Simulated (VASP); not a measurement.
Set up this calculation in VASP 6.6.1, as the native input.

```yaml
Task: single point
Functional: PBE
Potentials_or_basis: VASP PAW PBE potentials, release 64 (Ac, I)
Cutoff: 520 eV
k_mesh: 8 × 8 × 8
Occupations: gaussian, width 0.05 eV
Spin: no spin polarisation
Dipole_correction: no
Further_INCAR_settings: ALGO = Fast; EDIFF = 1e-06; NBANDS = 20
```

The structure of AcI2 lies in POSCAR:

```
AcI2
1.0
    0.0000000000      4.1409377908      4.1409377908
    4.1409377908      0.0000000000      4.1409377908
    4.1409377908      4.1409377908      0.0000000000
Ac I
1 2
Direct
    0.0000000000      0.0000000000      0.0000000000
    0.2500000000      0.2500000000      0.2500000000
    0.7500000000      0.7500000000      0.7500000000
```

The cell comes from a database or a generator and needn't be the stable form of this composition.

These files were run (other wordings do the same):

INCAR

```
ALGO = Fast ; EDIFF = 1E-6
ENCUT = 520 ; GGA = PE
ISIF = 2 ; ISMEAR = 0
LASPH = True ; LCHARG = False
LREAL = False ; LWAVE = False
NBANDS = 20 ; NELM = 100
PREC = Accurate ; SIGMA = 0.05
```

KPOINTS

```
k-points
0
Gamma
  8 8 8
```

Potentials or basis: VASP PAW PBE potentials, release 64 (Ac, I).

Launch:

```bash
$ cat potpaw_PBE.64/Ac/POTCAR potpaw_PBE.64/I/POTCAR > POTCAR
$ mpirun -np 1 vasp_std > vasp.out
```

It gave:

| Quantity | Value |
| --- | --- |
| Pressure | -2.1 GPa |
| Band gap on the k mesh | none (metal or under the smearing width) |

Caveat: spin-orbit coupling is left out, which moves the levels of the heavy elements; an odd number of electrons without spin polarisation forces a metal; a magnetic or distorted state may lie lower.

It took 2 min on 1 thread of Intel(R) Xeon(R) 6975P-C (Granite Rapids), with other jobs on the host, peak memory 0.38 GiB.
